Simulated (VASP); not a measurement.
Input:

```xyz
2
Lattice="0.0000 2.0650 2.0650 2.0650 0.0000 2.0650 2.0650 2.0650 0.0000" Properties=species:S:1:pos:R:3 pbc="T T T"
N      2.0650     2.0650     2.0650
W      0.0000     0.0000     0.0000
```

Level of theory: r2SCAN meta-GGA, VASP's PBE PAW potentials (set 64) (plane waves; VASP). Numerical set-up: 520 eV cut-off, 10×10×10 Γ-centred mesh, Gaussian smearing of 0.050 eV, potentials N W_sv.

Energy and stress use the plane-wave basis of the starting cell.

Q: The ions, cell shape and volume are relaxed. What does this cell relax into?

A: 
```xyz
2
Lattice="0.0000 2.1706 2.1706 2.1706 0.0000 2.1706 2.1706 2.1706 0.0000" Properties=species:S:1:pos:R:3 pbc="T T T"
N      2.1706     2.1706     2.1706
W      0.0000     0.0000     0.0000
```
Space group Fm-3m (225), at a tolerance of 0.03 Å.

Q: How do energy and volume change from the first to the last step?

A: The energy (σ→0) changes by -307.6 meV/atom and the volume by +16.1 %, in 5 ionic steps.

```tsv
step	E(σ→0) (eV)	max force (eV/Å)	pressure (GPa)	volume (Å³)
1	-59.2105	0.000	79.36	17.61
2	-56.6529	0.000	-65.24	31.23
3	-59.8056	0.000	-9.82	21.02
4	-59.8252	0.000	-1.94	20.56
5	-59.8258	0.000	0.02	20.45
```

The structure comes from a measured WN entry (Fm-3m) of the Crystallography Open Database, whose conditions weren't checked. This run relaxes it. Symmetry was kept, so distortions that lower it aren't found. The electron count is odd and the run is not spin-polarised, which forces a metal. VASP warned that the highest band is occupied, so more bands are needed.
